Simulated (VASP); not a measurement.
Here is the system:

```xyz
10
Lattice="3.3175 0.0000 0.0000 0.0000 5.1593 0.0000 0.0000 0.0000 29.3995" Properties=species:S:1:pos:R:3 pbc="T T T"
Sc     1.6588     2.5797     9.4325
Sc     0.0000     0.0000     8.4748
Sc     0.0000     2.5797    12.3055
Sc     1.6588     0.0000    11.3478
Sc     1.6588     2.5797    15.1786
Sc     0.0000     0.0000    14.2209
Sc     0.0000     2.5797    18.0517
Sc     1.6588     0.0000    17.0940
Sc     1.6588     2.5797    20.9248
Sc     0.0000     0.0000    19.9671
```

These are PBE GGA, VASP's PBE PAW potentials (set 64) (plane waves; VASP) values and carry that method's errors. Numerical set-up: PREC = Normal, EDIFF = 1E-5, 400 eV cut-off, 8×6×1 Γ-centred mesh, first-order Methfessel-Paxton smearing of 0.10 eV, potentials Sc_sv.

Question: The ions are relaxed. What does this cell relax into?

Answer: 
```xyz
10
Lattice="3.3175 0.0000 0.0000 0.0000 5.1593 0.0000 0.0000 0.0000 29.3995" Properties=species:S:1:pos:R:3 pbc="T T T"
Sc     1.6588     2.5797     9.5303
Sc     0.0000     0.0000     8.5236
Sc     0.0000     2.5797    12.2870
Sc     1.6588     0.0000    11.2671
Sc     1.6588     2.5797    15.1829
Sc     0.0000     0.0000    14.2167
Sc     0.0000     2.5797    18.1324
Sc     1.6588     0.0000    17.1125
Sc     1.6588     2.5797    20.8760
Sc     0.0000     0.0000    19.8692
```

Question: How much energy does the relaxation gain?

Answer: The energy (σ→0) changes by -8.7 meV/atom, in 12 ionic steps.

The cell is a thin slab with vacuum, built from Sc (hcp): (100) face.
